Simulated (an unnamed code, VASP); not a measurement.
# Cross-check of Na2Si4O9 (sodium tetrasilicate glass) between VASP and the unnamed code, part 2 of 2

Aim: how closely do two programs agree when they are given the same cell, functional and k mesh? The structure shown is the start of the unnamed-code relaxation below; VASP solves that cell, so the two are compared at the walk's first step.

VASP 6.6.1 and the unnamed code.

So far: The starting structure; the unnamed code: relaxation, PBE.

## (3) VASP: single point, PBE, start cell

Level of this step: VASP Kohn-Sham DFT of a periodic cell, PBE, VASP PAW PBE potentials, recommended; plane waves and PAW (Na_pv, Si, O) (VASP).

The same cell, functional and mesh now go to VASP, with its own data sets.

Lines of VASP's logs that name or quote its potential files are left out.

Contents of INCAR:

```
SYSTEM = Na2Si4O9
PREC     = Accurate       ! precision mode
ENCUT    = 520            ! plane-wave cutoff, eV
EDIFF    = 1E-6           ! SCF threshold, eV
ISMEAR   = 0              ! smearing method
SIGMA    = 0.01           ! smearing width, eV
LREAL    = Auto         
LASPH    = .True.         ! aspherical terms in the spheres
NELM     = 100            ! most SCF steps
ALGO     = Normal         ! electronic algorithm
ISIF     = 2              ! what is computed and relaxed
LWAVE    = .False.        ! write WAVECAR
LCHARG   = .True.         ! write CHGCAR
GGA      = PE             ! functional
LELF     = .True.         ! ELF
LVHAR    = .True.       
NBANDS   = 253            ! bands
```

Contents of POSCAR:

```
Na2Si4O9
1.0
   10.1788000000      0.0000000000      0.0000000000
    0.0000000000     10.1788000000      0.0000000000
    0.0000000000      0.0000000000     10.1788000000
Na Si O
10 20 45
Direct
    0.5389300000      0.1163200000      0.1520700000
    0.5636800000      0.8082700000      0.9790200000
    0.8615800000      0.8048800000      0.8785400000
    0.9646300000      0.7246800000      0.1502400000
    0.4360200000      0.1266800000      0.7545100000
    0.0667700000      0.9778400000      0.7801800000
    0.4589400000      0.0096500000      0.4192100000
    0.0113300000      0.8860700000      0.4007500000
    0.4698000000      0.3881500000      0.5284300000
    0.6719400000      0.7852800000      0.2774900000
    0.3961500000      0.4231500000      0.8186800000
    0.1679300000      0.1293900000      0.0801500000
    0.2366000000      0.6032400000      0.3077400000
    0.3251700000      0.8508000000      0.1336400000
    0.6846100000      0.3801600000      0.8181300000
    0.8737200000      0.0635500000      0.1575800000
    0.1978000000      0.1699900000      0.5121000000
    0.6371200000      0.7742600000      0.6308200000
    0.8056600000      0.0088900000      0.6021900000
    0.8040000000      0.2331300000      0.3825400000
    0.0349200000      0.4248400000      0.4338900000
    0.8516500000      0.5531400000      0.6391100000
    0.7753400000      0.5390400000      0.0599000000
    0.6046900000      0.4222100000      0.2807200000
    0.2106500000      0.7390900000      0.8840900000
    0.3562600000      0.3783700000      0.1340800000
    0.3469600000      0.6588500000      0.6205100000
    0.1461300000      0.2537000000      0.7927900000
    0.7282000000      0.0994300000      0.8887000000
    0.0228900000      0.5168100000      0.8787100000
    0.9329700000      0.3233400000      0.3848600000
    0.7666200000      0.0671600000      0.7410400000
    0.9366500000      0.5935400000      0.7725000000
    0.2868100000      0.3193700000      0.7902400000
    0.0875700000      0.8142900000      0.9239100000
    0.2592100000      0.2614700000      0.1231200000
    0.5347200000      0.3575600000      0.7806000000
    0.4911400000      0.3427400000      0.2001900000
    0.8768100000      0.9356200000      0.2424600000
    0.2865700000      0.6336700000      0.4692900000
    0.5539800000      0.5436600000      0.3487000000
    0.0448800000      0.3673400000      0.8252000000
    0.1620600000      0.3364900000      0.4709200000
    0.1470200000      0.0646200000      0.4230000000
    0.5724000000      0.0668300000      0.9244300000
    0.8051200000      0.1238000000      0.4959800000
    0.7541400000      0.6860000000      0.0804700000
    0.3282000000      0.7831400000      0.9879900000
    0.4565600000      0.8865000000      0.2031200000
    0.6689700000      0.9157900000      0.5648200000
    0.9355400000      0.5238000000      0.0138100000
    0.1620600000      0.5862600000      0.9069700000
    0.0244900000      0.1275000000      0.1348100000
    0.0903600000      0.5391400000      0.3346500000
    0.2572400000      0.7430700000      0.7243000000
    0.1609300000      0.1466300000      0.9209600000
    0.6560400000      0.7795500000      0.7813900000
    0.6970700000      0.4929200000      0.9330300000
    0.3698200000      0.5231800000      0.7085000000
    0.3511500000      0.1729600000      0.5310600000
    0.3894600000      0.4450600000      0.9811300000
    0.2376900000      0.9851300000      0.1075000000
    0.6709200000      0.3273300000      0.3925300000
    0.4844500000      0.7352400000      0.6055100000
    0.8133200000      0.0456300000      0.0063000000
    0.7518000000      0.2573000000      0.8785800000
    0.7877600000      0.1709800000      0.2356500000
    0.9226600000      0.9169700000      0.6132800000
    0.7255400000      0.4544000000      0.1784800000
    0.7569200000      0.4412500000      0.6971400000
    0.2429400000      0.7445200000      0.2339100000
    0.9606300000      0.4941800000      0.5527500000
    0.2949900000      0.4922200000      0.2234300000
    0.7448300000      0.6617300000      0.5865800000
    0.1253000000      0.1671900000      0.6581700000
```

Contents of KPOINTS:

```
Automatic mesh
0
Gamma
  1 1 1
  0 0 0
```

PAW data sets: Na_pv, Si and O (PBE family, release 64).

The run is started by

```
$ mpirun -np 1 vasp_gam > vasp.out
```

Numbers of over 12 decimals in the logs are rounded to 6 here.

Output:

```text
[banner, memory and clock lines left out]
POSCAR found type information on POSCAR NaSiO
[...]
LDA part: xc-table for (Slater+PW92), standard interpolation
 POSCAR, INCAR and KPOINTS ok, starting setup
[...]
entering main loop
N       E                     dE             d eps       ncg     rms          rms(c)
DAV:   1     0.561006613213E+04    0.56101E+04   -0.23082E+05   506   0.182E+03
DAV:   2     0.218626936177E+03   -0.53914E+04   -0.51559E+04   594   0.491E+02
DAV:   3    -0.566407761671E+03   -0.78503E+03   -0.77202E+03   554   0.209E+02
DAV:   4    -0.611513159532E+03   -0.45105E+02   -0.44691E+02   620   0.538E+01
[...]
DAV:  18    -0.528736587611E+03    0.28865E-05   -0.15009E-05   596   0.128E-02    0.997E-03
DAV:  19    -0.528736586040E+03    0.15706E-05   -0.85580E-06   500   0.981E-03    0.338E-03
DAV:  20    -0.528736586380E+03   -0.34007E-06   -0.32385E-06   436   0.563E-03
   1 F= -.52873659E+03 E0= -.52873659E+03  d E =-.226799E-33
```

OUTCAR, selected parts (step 3):

```text
 POSITION                                       TOTAL-FORCE (eV/Angst)
 -----------------------------------------------------------------------------------
      5.48566      1.18400      1.54789         0.096450     -0.224928     -0.753111
      5.73759      8.22722      9.96525         0.421267     -0.008271     -0.453557
      8.76985      8.19271      8.94248        -0.392917     -0.427184     -0.242520
      9.81878      7.37637      1.52926         0.366725      0.366624     -0.297951
      4.43816      1.28945      7.68001         0.128613     -0.194046     -0.113112
      0.67964      9.95324      7.94130        -0.091277     -0.181604     -0.554375
      4.67146      0.09823      4.26705        -0.475532     -0.276005      0.377467
      0.11533      9.01913      4.07915         0.547240      0.700697      0.784885
      4.78200      3.95090      5.37878        -0.081871     -0.214531     -0.259855
      6.83954      7.99321      2.82452        -0.134108     -0.417894     -0.154418
      4.03233      4.30716      8.33318         0.161076     -0.610436      4.478047
      1.70933      1.31703      0.81583         1.737689     -0.670291     -0.123702
      2.40830      6.14026      3.13242        -0.232970      1.618544      3.688077
      3.30984      8.66012      1.36029        -2.281047      0.347393      0.580146
[...]
-----------------------------------------------------------------------------------
    total drift:                                0.025194      0.003455     -0.010597

  FREE ENERGIE OF THE ION-ELECTRON SYSTEM (eV)
  ---------------------------------------------------
  free  energy   TOTEN  =      -528.7365863801 eV

  energy  without entropy=     -528.7365863801  energy(sigma->0) =     -528.73658638
```

The run ends at a pressure of 5.36 GPa, with forces up to 4.7 eV/Å.

## (4) Differences

Known differences besides the potentials themselves: fixed occupations in the unnamed code, narrow Gaussian smearing in VASP; the data sets hold 440 valence electrons in the unnamed code (on its default PAW (the set named soft_2) files) and 420 in VASP; the cutoff is 420 eV in the unnamed code and 520 eV in VASP (PREC = Accurate, projectors in real space). Total energies have different zeros and are not compared.

Forces on 10 of the 75 atoms, those with the largest forces and the largest differences (eV/Å; atoms numbered as in POSCAR):

```
atom         unnamed x, y, z            VASP x, y, z
Si11    0.168, -0.605, 4.487    0.161, -0.610, 4.478
Si22    -2.553, 1.922, 2.764    -2.547, 1.941, 2.746
Si26    0.105, 3.316, -2.933    0.079, 3.349, -2.940
Si29   -4.695, 0.903, -0.085   -4.645, 0.897, -0.099
 O41    -1.607, 2.684, 1.630    -1.662, 2.801, 1.688
 O44  -1.639, -2.952, -2.491  -1.679, -3.028, -2.555
 O47    -0.218, 3.958, 1.097    -0.241, 4.058, 1.110
 O57     0.234, 0.543, 2.470     0.250, 0.546, 2.592
 O59   -0.030, 2.970, -2.959   -0.030, 3.018, -2.981
 O68   2.725, -1.538, -0.019   2.821, -1.617, -0.012
```

The forces differ by 34 meV/Å r.m.s., which is 2.4 % of the r.m.s. force of 1.413 eV/Å (both taken over all components).

## (5) Outcome

| Item | Value |
| --- | --- |
| r.m.s. force difference (single point, PBE, start cell) | 2.4 % of the r.m.s. force |

The r.m.s. force difference is 2.4 % of the r.m.s. force (single point, PBE, start cell), within the 3 % picked in this series as the mark of a large difference. The data sets hold unlike numbers of valence electrons (440 in the unnamed code and 420 in VASP), so part of the differences may come from the potentials. Such differences can come from data sets, numerical settings and the points named under the comparisons, not from the functional's error against experiment.

[Lines on the potential files, build, host, timing and source positions are cut from VASP's logs without a mark.]

[Logs are printed without paths, hosts, clocks, repeated set-up lines and the standing remarks that a program may print on its own settings, such as how far it seeks lower states.]

[Hosts, paths, dates, database ids (printed as entryN), source tags and the programs' standing remarks are cut or masked in the printed files.]

[VASP runs that did not converge can be left out without a line of their own.]
